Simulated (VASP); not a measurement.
Set up this calculation in VASP 6.6.1, as the native input.

- Task: single point
- Functional: PBE
- Dispersion: D3(BJ)
- Potentials or basis: VASP PAW PBE potentials, release 64 (Si, Ge_d, H)
- Cutoff: 520 eV
- k mesh: 9 × 9 × 1
- Occupations: gaussian, width 0.02 eV
- Spin: no spin polarisation
- Dipole correction: yes
- Further INCAR settings: ALGO = Fast; EDIFF = 1e-06; NBANDS = 18

The structure of SiGeH2 lies in POSCAR:

```
SiGeH2
1.0
    3.9484796500      0.0000000000      0.0000000000
   -1.9742398250      3.4194836832      0.0000000000
    0.0000000000      0.0000000000     32.0000000000
Si Ge H
1 1 2
Direct
    0.3333333333      0.6666666667      0.5110998062
    0.6666666667      0.3333333333      0.4882452125
    0.3333333333      0.6666666667      0.5579823057
    0.6666666667      0.3333333333      0.4398601756
```

The cell was built by a generator and needn't be a form met in nature.

These files were run (other wordings do the same):

INCAR

```
ALGO     = Fast           # electronic algorithm
DIPOL    = 0.5 0.5 0.499
EDIFF    = 1E-6           # SCF threshold, eV
ENCUT    = 520            # plane-wave cutoff, eV
GGA      = PE             # functional
IDIPOL   = 3            
ISIF     = 2              # what is computed and relaxed
ISMEAR   = 0              # smearing method
IVDW     = 12             # dispersion correction
LASPH    = T              # aspherical terms in the spheres
LCHARG   = F              # write CHGCAR
LDIPOL   = T            
LREAL    = F              # projectors in reciprocal space
LWAVE    = F              # write WAVECAR
NBANDS   = 18             # bands
NELM     = 100            # most SCF steps
PREC     = Accurate       # precision mode
SIGMA    = 0.02           # smearing width, eV
```

KPOINTS

```
k-points
0
Gamma
  9 9 1
```

Potentials or basis: VASP PAW PBE potentials, release 64 (Si, Ge_d, H).

Launch:

```console
$ cat potpaw_PBE.64/Si/POTCAR potpaw_PBE.64/Ge_d/POTCAR potpaw_PBE.64/H/POTCAR > POTCAR
$ mpirun -np 1 vasp_std > vasp.out
```

It gave:

```yaml
Largest_force: 0.029 eV/Å
Band_gap_on_the_k_mesh: 1.89 eV, direct
Dispersion_energy_per_atom: -0.088 eV
```

It took 110 s on 1 thread of Intel(R) Xeon(R) 6975P-C (Granite Rapids), on a shared host, peak memory 0.56 GiB.
